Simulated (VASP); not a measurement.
These are r2SCAN meta-GGA, VASP's PBE PAW potentials (set 64) (plane waves; VASP 6.6.1) values and carry that method's errors.

VASP ran on this input.

**POSCAR**
```
CsPbCl3
1
    5.7476014920     0.0000000000     0.0000000000
    0.0000000000     5.5642197286     5.5638219974
    0.0000000000    -5.5642197286     5.5638219974
Cs Pb Cl
2 2 6
Direct
  0.5000000000   0.5074951792   0.5074951792
  0.5000000000   0.0057266108   0.0057266108
  0.0000000000   0.5071373009   0.0073269138
  0.0000000000   0.0073269138   0.5071373009
  0.0000000000   0.1978505244   0.8164558609
  0.0000000000   0.8164558609   0.1978505244
  0.5000000000   0.0069764430   0.5078103009
  0.5000000000   0.5078103009   0.0069764430
  0.0000000000   0.6985578145   0.6985578145
  0.0000000000   0.3166830516   0.3166830516
```

**INCAR**
```
SYSTEM = CsPbCl3
PREC = Accurate
ENCUT = 400
EDIFF = 1E-7
NELM = 100
ALGO = Normal
LREAL = .FALSE.
LASPH = .TRUE.
ISMEAR = -5
METAGGA = R2SCAN
LMIXTAU = .TRUE.
LMAXMIX = 4
LWAVE = .FALSE.
LCHARG = .FALSE.
LORBIT = 11
NEDOS = 601
ISIF = 2
LEFG = .TRUE.
```

### KPOINTS_OPT
```
k-points along high-symmetry lines
5
Line-mode
Reciprocal
  0.000000   0.000000   0.000000 ! GAMMA
  0.000000   0.500000  -0.500000 ! Y

  0.000000   0.500000  -0.500000 ! Y
  0.000000   0.500041  -0.499959 ! F_0

  0.000000   0.499959   0.499959 ! DELTA_0
  0.000000   0.000000   0.000000 ! GAMMA

  0.000000   0.000000   0.000000 ! GAMMA
  0.500000   0.000000   0.000000 ! Z

  0.500000   0.000000   0.000000 ! Z
  0.500000   0.499959   0.499959 ! B_0

  0.500000   0.500041  -0.499959 ! G_0
  0.500000   0.500000  -0.500000 ! T

  0.500000   0.500000  -0.500000 ! T
  0.000000   0.500000  -0.500000 ! Y

  0.000000   0.000000   0.000000 ! GAMMA
  0.000000   0.500000   0.000000 ! S

  0.000000   0.500000   0.000000 ! S
  0.500000   0.500000   0.000000 ! R

  0.500000   0.500000   0.000000 ! R
  0.500000   0.000000   0.000000 ! Z

  0.500000   0.000000   0.000000 ! Z
  0.500000   0.500000  -0.500000 ! T
```

**KPOINTS**
```
Automatic mesh
0
Gamma
5 3 3
0 0 0
```

POTCAR, in this order: Cs_sv Pb_d Cl (PBE.64 set). Program: vasp_std.

The run wrote:

### OSZICAR
```
       N       E                     dE             d eps       ncg     rms          rms(c)
DAV:   1     0.604038127007E+03    0.60404E+03   -0.34247E+04  1272   0.128E+03
DAV:   2    -0.127553291384E+03   -0.73159E+03   -0.71093E+03  1532   0.339E+02
DAV:   3    -0.235097086836E+03   -0.10754E+03   -0.10697E+03  1616   0.152E+02
DAV:   4    -0.239157452492E+03   -0.40604E+01   -0.40502E+01  1632   0.375E+01
DAV:   5    -0.239296359471E+03   -0.13891E+00   -0.13886E+00  1716   0.593E+00    0.722E+00
DAV:   6    -0.226809452566E+03    0.12487E+02   -0.74276E+00  1724   0.294E+01    0.674E+00
DAV:   7    -0.216788245666E+03    0.10021E+02   -0.27916E+00  1324   0.863E+00    0.289E+00
DAV:   8    -0.216530063954E+03    0.25818E+00   -0.16546E+00  1680   0.716E+00    0.180E+00
DAV:   9    -0.216308394574E+03    0.22167E+00   -0.39245E-01  1340   0.385E+00    0.106E+00
DAV:  10    -0.216420188874E+03   -0.11179E+00   -0.14699E-01  1288   0.237E+00    0.386E-01
DAV:  11    -0.216255510494E+03    0.16468E+00   -0.32842E-01  1264   0.374E+00    0.259E-01
DAV:  12    -0.216377699384E+03   -0.12219E+00   -0.73389E-02  1256   0.168E+00    0.298E-01
DAV:  13    -0.216425303984E+03   -0.47605E-01   -0.72673E-03  1552   0.561E-01    0.158E-01
DAV:  14    -0.216459811205E+03   -0.34507E-01   -0.18079E-02  1276   0.903E-01    0.377E-02
DAV:  15    -0.216459706222E+03    0.10498E-03   -0.16435E-03  1472   0.274E-01    0.384E-02
DAV:  16    -0.216464929647E+03   -0.52234E-02   -0.19367E-03  1284   0.302E-01    0.225E-02
DAV:  17    -0.216464913251E+03    0.16395E-04   -0.91631E-05  1456   0.583E-02    0.300E-02
DAV:  18    -0.216464994401E+03   -0.81149E-04   -0.41842E-05  1596   0.541E-02    0.124E-02
DAV:  19    -0.216465012118E+03   -0.17717E-04   -0.90710E-05  1544   0.622E-02    0.102E-02
DAV:  20    -0.216465005492E+03    0.66264E-05   -0.49581E-06  1560   0.122E-02    0.112E-02
DAV:  21    -0.216464997772E+03    0.77195E-05   -0.13347E-06  1664   0.963E-03    0.629E-03
DAV:  22    -0.216465033133E+03   -0.35360E-04   -0.20355E-05  1364   0.296E-02    0.614E-04
DAV:  23    -0.216465034523E+03   -0.13906E-05   -0.14221E-06  1416   0.761E-03    0.786E-04
DAV:  24    -0.216465034532E+03   -0.86675E-08   -0.15448E-07   944   0.304E-03
   1 F= -.21646503E+03 E0= -.21646503E+03  d E =0.000000E+00
       N       E                     dE             ncg
       N       E                     dE             ncg
       N       E                     dE             ncg
       N       E                     dE             ncg
       N       E                     dE             ncg
```

OUTCAR:
```
------------------------ aborting loop because EDIFF is reached ----------------------------------------
  FORCE on cell =-STRESS in cart. coord.  units (eV):
  Direction    XX          YY          ZZ          XY          YZ          ZX
  --------------------------------------------------------------------------------------
  Total       -0.0312842     -0.0760985     -0.0934830      0.0000000      0.0000000      0.0000000
  in kB       -0.1408452     -0.3426040     -0.4208711      0.0000000      0.0000000      0.0000000
  external PRESSURE =      -0.3014401 kB  Pullay stress =       0.0000000 kB
  volume of cell :      355.87
      direct lattice vectors                 reciprocal lattice vectors
     5.747601492  0.000000000  0.000000000     0.173985618  0.000000000  0.000000000
     0.000000000  5.564219729  5.563821997     0.000000000  0.089859859  0.089866283
     0.000000000 -5.564219729  5.563821997     0.000000000 -0.089859859  0.089866283
 POSITION                                       TOTAL-FORCE (eV/Angst)
 -----------------------------------------------------------------------------------
      2.87380      0.00000      5.64723         0.000000     -0.000000     -0.000317
      2.87380      0.00000      0.06372         0.000000     -0.000000      0.001279
      0.00000      2.78105      2.86239         0.000000     -0.002282     -0.000656
      0.00000     -2.78105      2.86239         0.000000      0.002282     -0.000656
      0.00000     -3.44206      5.64342         0.000000      0.003763     -0.000575
      0.00000      3.44206      5.64342         0.000000     -0.003763     -0.000575
      2.87380     -2.78675      2.86418         0.000000      0.001184      0.001432
      2.87380      2.78675      2.86418         0.000000     -0.001184      0.001432
      0.00000      0.00000      7.77330         0.000000     -0.000000     -0.000555
      0.00000      0.00000      3.52394         0.000000     -0.000000     -0.000809
 -----------------------------------------------------------------------------------
    total drift:                                0.000000      0.000004     -0.004224
  FREE ENERGIE OF THE ION-ELECTRON SYSTEM (eV)
  ---------------------------------------------------
  free  energy   TOTEN  =      -216.4650345320 eV

  energy  without entropy=     -216.4650345320  energy(sigma->0) =     -216.46503453

 total charge

# of ion       s       p       d       tot
------------------------------------------
    1        1.857   4.723   0.015   6.595
    2        1.857   4.723   0.015   6.595
    3        1.520   0.382   9.849  11.751
    4        1.520   0.382   9.849  11.751
    5        1.605   3.558   0.000   5.163
    6        1.605   3.558   0.000   5.163
    7        1.605   3.551   0.000   5.156
    8        1.605   3.551   0.000   5.156
    9        1.605   3.558   0.000   5.163
   10        1.605   3.558   0.000   5.163
--------------------------------------------------
tot         16.385  31.543  19.728  67.656

 Electric field gradients after diagonalization (V/A^2)
 (convention: |V_zz| > |V_xx| > |V_yy|)
----------------------------------------------------------------------
 ion       V_xx      V_yy      V_zz     asymmetry (V_yy - V_xx)/ V_zz
----------------------------------------------------------------------
   1     -43.906   -15.157    59.063       0.487
   2     -44.261   -15.027    59.288       0.493
   3      -6.560    -6.045    12.605       0.041
   4      -6.560    -6.045    12.605       0.041
   5     -39.183   -38.066    77.249       0.014
   6     -39.183   -38.066    77.249       0.014
   7     -40.403   -40.316    80.719       0.001
   8     -40.403   -40.316    80.719       0.001
   9     -39.326   -38.034    77.360       0.017
  10     -39.216   -38.061    77.278       0.015
```
(Selected blocks of OUTCAR.)

File OUTCAR:
```
 val. band max:        0.7758596983   @ k =   0.4000   0.0000   0.0000

 cond. band min:       3.8328172652   @ k =   0.4000   0.0000   0.0000


 Fermi energy:         0.8026101156

 k-point     1 :       0.0000    0.0000    0.0000
  band No.  band energies     occupation
      1     -20.3014      2.00000
      2     -20.2954      2.00000
      3     -16.0869      2.00000
      4     -16.0850      2.00000
      5     -16.0419      2.00000
      6     -15.9386      2.00000
      7     -15.8981      2.00000
      8     -15.8981      2.00000
      9     -15.8968      2.00000
     10     -15.8968      2.00000
     11     -15.8935      2.00000
     12     -15.8903      2.00000
     13     -14.3023      2.00000
     14     -13.9438      2.00000
     15     -13.9423      2.00000
     16     -13.8446      2.00000
     17     -13.5976      2.00000
     18     -13.5833      2.00000
     19      -6.9995      2.00000
     20      -6.8261      2.00000
     21      -6.8231      2.00000
     22      -6.7751      2.00000
     23      -6.7372      2.00000
     24      -6.7345      2.00000
     25      -6.7342      2.00000
     26      -5.5513      2.00000
     27      -3.1891      2.00000
     28      -3.1695      2.00000
     29      -3.1678      2.00000
     30      -3.0016      2.00000
     31      -2.0991      2.00000
     32      -1.6039      2.00000
     33      -1.6033      2.00000
     34      -1.5706      2.00000
     35      -1.5698      2.00000
     36      -1.5125      2.00000
     37      -1.3046      2.00000
     38      -1.3045      2.00000
     39      -1.2725      2.00000
     40      -1.1935      2.00000
     41      -1.1331      2.00000
     42      -1.1323      2.00000
     43      -1.0136      2.00000
     44       0.2293      2.00000
     45       4.3000      0.00000
     46       4.3015      0.00000
     47       5.4566      0.00000
     48       6.1473      0.00000
     49       6.4413      0.00000
     50       6.9334      0.00000
     51       6.9711      0.00000
...
```

The band edges printed above are those of the 5×3×3 mesh, which misses Z (0.5, 0, 0). Along the band path both edges lie at Z, and the gap there is direct and smaller, 2.66 eV.

Spin-orbit coupling is left out, though it shifts the bands of the heavy elements here.

The structure comes from a computed database's CsPbCl3 entry (Amm2); how it stands against other phases isn't given here. It was relaxed first.
